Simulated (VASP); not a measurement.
Write the native input for VASP 6.6.1 that does the following.

```yaml
Task: single point
Functional: PBEsol
Potentials_or_basis: VASP PAW PBE potentials, release 64 (Ca_sv, Ba_sv, Te)
Cutoff: 520 eV
k_mesh: 4 × 4 × 4
Occupations: fermi-dirac, width 0.112 eV
Spin: no spin polarisation
Dipole_correction: no
Further_INCAR_settings: ALGO = Fast; EDIFF = 1e-06; NBANDS = 24
```

The structure of BaCaTe2 lies in POSCAR:

```
BaCaTe2
1.0
    2.3738739052      1.3705567380      7.7790776195
   -2.3738739052      1.3705567380      7.7790776195
    0.0000000000     -2.7411134764      7.7790776194
Ca Ba Te
1 1 2
Direct
    1.0497926595      0.0206415346     -0.0705571675
    0.4924260289      0.5157579337      0.5107815984
    0.2794236282      0.2911112751      0.1985191276
    0.7130883922      0.6854462332      0.8120386381
```

The cell was built by a generator and needn't be a form met in nature.

These files were run (other wordings do the same):

INCAR

```
ALGO = Fast
EDIFF = 1E-6
ENCUT = 520
GGA = PS
ISIF = 2
ISMEAR = -1
LASPH = True
LCHARG = True
LELF = True
LREAL = False
LVHAR = True
LWAVE = False
NBANDS = 24
NELM = 100
PREC = Accurate
SIGMA = 0.112
```

KPOINTS

```
k-points
0
Gamma
  4 4 4
```

Potentials or basis: VASP PAW PBE potentials, release 64 (Ca_sv, Ba_sv, Te).

Run with:

```bash
$ cat potpaw_PBE.64/Ca_sv/POTCAR potpaw_PBE.64/Ba_sv/POTCAR potpaw_PBE.64/Te/POTCAR > POTCAR
$ mpirun -np 1 vasp_std > vasp.out
```

Results of the run:

```json
{
  "Pressure": "0.2 GPa",
  "Largest force": "1.039 eV/Å",
  "Band gap on the k mesh": "1.36 eV, indirect (least direct gap 2.02 eV)"
}
```

Caveat: the PAW data sets were made with another functional, which shifts forces and pressure a little; spin-orbit coupling is left out, which moves the levels of the heavy elements.

It took 20 min on 1 thread of Intel(R) Xeon(R) Platinum 8488C (Sapphire Rapids) (shared host), peak memory 0.65 GiB.
